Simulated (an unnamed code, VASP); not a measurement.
# Ag2Bi: VASP beside the unnamed code, part 2 of 2

One calculation is typed for both programs; each brings its own data sets. How far apart do they land? The cell is generated by rule, not measured, and may not be a known phase. The cell is taken from a series of runs on this material, whose earlier steps may have relaxed, scaled, displaced or heated it; both programs get it as it stands.

VASP 6.6.1 and the unnamed code.

So far: Starting point; the unnamed code: relaxation of cell and atoms, PBEsol.

**3. VASP: relaxation of cell and atoms, PBEsol**

Level of this step: PBEsol; plane waves and PAW (Bi_d, Ag); invented cell (VASP).

The same cell, functional, mesh and smearing now go to VASP, with its own data sets.

Lines of VASP's logs that name or quote its potential files are left out.

INCAR reads:

```
SYSTEM = Ag2Bi
PREC = Accurate
ENCUT = 500
EDIFF = 1E-07
NELM = 120
ISMEAR = 1
SIGMA = 0.2
LREAL = .FALSE.
ALGO = Normal
GGA = PS
NBANDS = 24
LASPH = .TRUE.
LORBIT = 11
LWAVE = .FALSE.
LCHARG = .FALSE.
ISIF = 3
IBRION = 2
NSW = 80
EDIFFG = -0.005
GGA_COMPAT = .FALSE.
NELMIN = 4
KPAR = 2
```

POSCAR reads:

```
Ag2Bi
1.0
   -1.7504300000      1.7504300000      5.1547890000
    1.7504300000     -1.7504300000      5.1547890000
    1.7504300000      1.7504300000     -5.1547890000
Bi Ag
1 2
Direct
    0.0000000000      0.0000000000      0.0000000000
    0.6840467670      0.6840467670      0.0000000000
    0.3159532330      0.3159532330      0.0000000000
```

KPOINTS reads:

```
Automatic mesh
0
Gamma
16 16 16
0 0 0
```

PAW data sets: Bi_d and Ag (PBE family, release 64).

Run with:

```
mpirun -np 2 vasp_std
```

Numbers of over 12 decimals in the logs are rounded to 6 here.

The program printed:

```text
[banner, memory and clock lines left out]
running    2 mpi-ranks, on    1 nodes
 distrk:  each k-point on    1 cores,    2 groups
 distr:  one band on    1 cores,    1 groups

 POSCAR found type information on POSCAR BiAg
 POSCAR found :  2 types and       3 ions
|                                                                             |
|               ----> ADVICE to this user running VASP <----                  |
|                                                                             |
|     You enforced a specific xc type in the INCAR file but a different       |
|     [... a line on the potential file left out ...]
|     I HOPE YOU KNOW WHAT YOU ARE DOING!                                     |
|                                                                             |

 LDA part: xc-table for (Slater+PW92), standard interpolation
 POSCAR, INCAR and KPOINTS ok, starting setup
 FFT: planning ... GRIDC
 FFT: planning ... GRID_SOFT
 FFT: planning ... GRID
 WAVECAR not read
 entering main loop
       N       E                     dE             d eps       ncg     rms          rms(c)
DAV:   1     0.315974564306E+03    0.31597E+03   -0.18310E+04 16808   0.170E+03
DAV:   2     0.624090756871E+01   -0.30973E+03   -0.30089E+03 17376   0.446E+02
DAV:   3    -0.109578753728E+02   -0.17199E+02   -0.17065E+02 20064   0.110E+02
DAV:   4    -0.113163886235E+02   -0.35851E+00   -0.35843E+00 19120   0.159E+01
DAV:   5    -0.113309829545E+02   -0.14594E-01   -0.14594E-01 23256   0.305E+00    0.657E+00
DAV:   6    -0.106782806036E+02    0.65270E+00   -0.28846E+00 18080   0.145E+01    0.467E+00
DAV:   7    -0.106558338881E+02    0.22447E-01   -0.11619E-01 18264   0.280E+00    0.261E+00
DAV:   8    -0.106460991458E+02    0.97347E-02   -0.25814E-02 21984   0.117E+00    0.239E-01
DAV:   9    -0.106452122686E+02    0.88688E-03   -0.47996E-03 20752   0.638E-01    0.649E-02
DAV:  10    -0.106451916983E+02    0.20570E-04   -0.44075E-04 18864   0.177E-01    0.113E-02
DAV:  11    -0.106451937880E+02   -0.20897E-05   -0.10757E-05 20832   0.224E-02    0.489E-03
DAV:  12    -0.106451943087E+02   -0.52067E-06   -0.13752E-06 20504   0.126E-02    0.113E-03
DAV:  13    -0.106451941741E+02    0.13456E-06   -0.16166E-07 11920   0.495E-03    0.281E-04
DAV:  14    -0.106451941774E+02   -0.33410E-08   -0.18377E-08 10408   0.143E-03
   1 F= -.10645194E+02 E0= -.10645008E+02  d E =-.106452E+02
 curvature:   0.00 expect dE= 0.000E+00 dE for cont linesearch  0.000E+00
 trial: gam= 0.00000 g(F)=  0.426E-05 g(S)=  0.549E-04 ort = 0.000E+00 (trialstep = 0.100E+01)
 search vector abs. value=  0.592E-04
 bond charge predicted
       N       E                     dE             d eps       ncg     rms          rms(c)
DAV:   1    -0.106464768831E+02   -0.12827E-02   -0.27127E-02 17208   0.191E+00    0.224E-01
DAV:   2    -0.106453005006E+02    0.11764E-02   -0.37654E-03 17552   0.678E-01    0.767E-02
DAV:   3    -0.106452182830E+02    0.82218E-04   -0.21425E-04 23704   0.151E-01    0.413E-02
DAV:   4    -0.106452071379E+02    0.11145E-04   -0.49942E-05 23472   0.726E-02    0.120E-02
DAV:   5    -0.106452086285E+02   -0.14906E-05   -0.33077E-06 18504   0.141E-02    0.347E-03
DAV:   6    -0.106452088014E+02   -0.17290E-06   -0.51010E-07 20088   0.573E-03    0.105E-03
DAV:   7    -0.106452088502E+02   -0.48854E-07   -0.39513E-08 10072   0.147E-03
   2 F= -.10645209E+02 E0= -.10645020E+02  d E =-.146728E-04
 trial-energy change:   -0.000015  1 .order   -0.000014   -0.000059    0.000032
 step:   0.6648(harm=  0.6512)  dis= 0.00021  next Energy=   -10.645214 (dE=-0.200E-04)
 bond charge predicted
       N       E                     dE             d eps       ncg     rms          rms(c)
DAV:   1    -0.106453569899E+02   -0.14819E-03   -0.30457E-03 17152   0.640E-01    0.751E-02
DAV:   2    -0.106452275581E+02    0.12943E-03   -0.42095E-04 17472   0.227E-01    0.258E-02
DAV:   3    -0.106452173017E+02    0.10256E-04   -0.24061E-05 23584   0.505E-02    0.140E-02
DAV:   4    -0.106452146514E+02    0.26503E-05   -0.56169E-06 23144   0.244E-02    0.404E-03
DAV:   5    -0.106452140575E+02    0.59391E-06   -0.36978E-07 15888   0.483E-03    0.117E-03
DAV:   6    -0.106452139850E+02    0.72474E-07   -0.56686E-08  9760   0.218E-03
   3 F= -.10645214E+02 E0= -.10645026E+02  d E =-.198076E-04
 curvature:  -0.33 expect dE=-0.160E-05 dE for cont linesearch -0.786E-07
 trial: gam= 0.14687 g(F)=  0.154E-05 g(S)=  0.338E-05 ort =-0.378E-05 (trialstep = 0.933E+00)
 search vector abs. value=  0.508E-05
 reached required accuracy - stopping structural energy minimisation
```

From OUTCAR (step 3):

```text
ion  position               nearest neighbor table
   1  0.000  0.000  0.000-   2 3.12   2 3.12   2 3.12   3 3.12   2 3.12   3 3.12   3 3.12   3 3.12
                             2 3.26   3 3.26
   2  0.684  0.684  0.000-   3 2.82   3 2.82   3 2.82   3 2.82   1 3.12   1 3.12   1 3.12   1 3.12
                             1 3.26
   3  0.316  0.316  0.000-   2 2.82   2 2.82   2 2.82   2 2.82   1 3.12   1 3.12   1 3.12   1 3.12
                             1 3.26

  LATTYP: Found a body centered tetragonal cell.
 ALAT       =     3.5008600000
 C/A-ratio  =     2.9448701176

 Subroutine GETGRP returns: Found 16 space group operations
 (whereof 16 operations were pure point group operations)

The static configuration has the point symmetry D_4h.

 Found    349 irreducible k-points:

   k-points           NKPTS =    349   k-points in BZ     NKDIM =    349   number of bands    NBANDS=     24

   dimension x,y,z NGX =    42 NGY =   42 NGZ =   42
   dimension x,y,z NGXF=    84 NGYF=   84 NGZF=   84

   ENCUT  =  500.0 eV  36.75 Ry    6.06 a.u.  10.43 10.43 10.43*2*pi/ulx,y,z

   NELECT =      37.0000    total number of electrons

 k-points in reciprocal lattice and weights: Automatic mesh
   0.00000000  0.00000000  0.00000000       0.000
   0.06250000  0.00000000 -0.00000000       0.002
   0.12500000  0.00000000 -0.00000000       0.002
   0.18750000  0.00000000 -0.00000000       0.002
   0.25000000  0.00000000 -0.00000000       0.002
   0.31250000  0.00000000 -0.00000000       0.002
   0.37500000  0.00000000 -0.00000000       0.002
   0.43750000  0.00000000 -0.00000000       0.002
   0.50000000  0.00000000 -0.00000000       0.001
[...]
-0.43750000 -0.43750000  0.43750000       0.000
   0.50000000  0.50000000  0.50000000       0.000

 average (electrostatic) potential at core
       1-102.1815       2 -70.6538       3 -70.6538

 E-fermi :   8.5360

 k-point     1 :       0.0000    0.0000    0.0000
  band No.  band energies     occupation
    ...
     14       4.1100      2.00000
     15       4.3747      2.00000
     16       5.0342      2.00000
     17       5.7428      2.00000
     18       6.0039      2.00000
     19      11.2752     -0.00000
     20      11.2752     -0.00000
     21      13.3115      0.00000
     22      14.9674      0.00000
     23      14.9674      0.00000
    ...

 k-point     2 :       0.0625    0.0000   -0.0000
  band No.  band energies     occupation
    ...
     14       4.1703      2.00000
     15       4.4250      2.00000
     16       5.0335      2.00000
     17       5.6279      2.00000
     18       6.2205      2.00000
     19      10.6066     -0.00000
     20      11.2872     -0.00000
     21      13.7950      0.00000
     22      14.2616      0.00000
     23      15.0728      0.00000
    ...

 k-point     3 :       0.1250    0.0000   -0.0000
  band No.  band energies     occupation
    ...
     14       4.3054      2.00000
     15       4.5082      2.00000
     16       5.0299      2.00000
     17       5.5012      2.00000
     18       6.6333      2.00000
     19       9.4521     -0.00000
     20      11.3335     -0.00000
     21      13.1046      0.00000
     22      14.3684      0.00000
     23      15.3746      0.00000
    ...

  Total        0.0098341      0.0098341     -0.0040751      0.0000000      0.0000000      0.0000000
  in kB        0.2496581      0.2496581     -0.1034556      0.0000000      0.0000000      0.0000000
  external PRESSURE =       0.1319536 kB  Pullay stress =       0.0000000 kB

  energy-cutoff  :      500.00
  volume of cell :       63.11
      direct lattice vectors                 reciprocal lattice vectors
    -1.749891950  1.749891950  5.152474845     0.000000000  0.285731928  0.097040745
     1.749891950 -1.749891950  5.152474845     0.285731928  0.000000000  0.097040745
     1.749891950  1.749891950 -5.152474845     0.285731928  0.285731928  0.000000000

 POSITION                                       TOTAL-FORCE (eV/Angst)
 -----------------------------------------------------------------------------------
      0.00000      0.00000      0.00000         0.000000      0.000000      0.000000
      0.00000      0.00000      7.04928        -0.000000     -0.000000      0.003990
      0.00000      0.00000      3.25567         0.000000      0.000000     -0.003990
 -----------------------------------------------------------------------------------
    total drift:                                0.000000      0.000000     -0.000000

  FREE ENERGIE OF THE ION-ELECTRON SYSTEM (eV)
  ---------------------------------------------------
  free  energy   TOTEN  =       -10.6452139850 eV

  energy  without entropy=      -10.6446493115  energy(sigma->0) =      -10.64502576

 reached required accuracy - stopping structural energy minimisation

 total charge
# of ion       s       p       d       tot
------------------------------------------
    1        1.558   1.278   9.932  12.768
    2        0.405   0.274   9.163   9.842
    3        0.405   0.274   9.163   9.842
--------------------------------------------------
tot          2.367   1.826  28.259  32.451

[... 3 further parts left out ...]
```

This run has no spin polarisation. Its electron count is odd, so without a moment it is a metal by construction. The run keeps the 16 symmetry operations of its start, so it cannot find a distortion of lower symmetry.

**4. Differences**

Known differences besides the potentials themselves: the data sets hold 53 valence electrons in the unnamed code (on its default PAW (the set named soft_2) files) and 37 in VASP; the cutoff is 420 eV in the unnamed code and 500 eV in VASP; the unnamed code makes its cores anew for this functional, VASP keeps those of its PBE data sets; the unnamed code adds a Pulay correction to the stress that steers its cell, VASP none. Total energies have different zeros and are not compared.

Compared:

```csv
quantity,unnamed code,VASP,difference
volume (Å³),63.17,63.11,+0.10 %
"edge a after relaxation, in the typed setting (Å)",5.710,5.716,-0.11 %
```

**5. Results**

| Item | Value |
| --- | --- |
| difference in edge a after relaxation, in the typed setting (relaxation of cell and atoms, PBEsol) | -0.11 % |

The difference in edge a after relaxation, in the typed setting is -0.11 % (relaxation of cell and atoms, PBEsol), within the 1.2 % picked in this series as the mark of a large difference, as far as the stopping tolerances let one tell. The data sets hold unlike numbers of valence electrons (53 in the unnamed code and 37 in VASP), so part of the differences may come from the potentials. How closely two codes agree says nothing of how well the functional describes the real material.

[Lines on the potential files, build, host, timing and source positions are cut from VASP's logs without a mark.]

[Logs are printed without paths, hosts, clocks, repeated set-up lines and the standing remarks that a program may print on its own settings, such as how far it seeks lower states.]

[Hosts, paths, dates, database ids (printed as entryN), source tags and the programs' standing remarks are cut or masked in the printed files.]

[VASP runs that did not converge can be left out without a line of their own.]
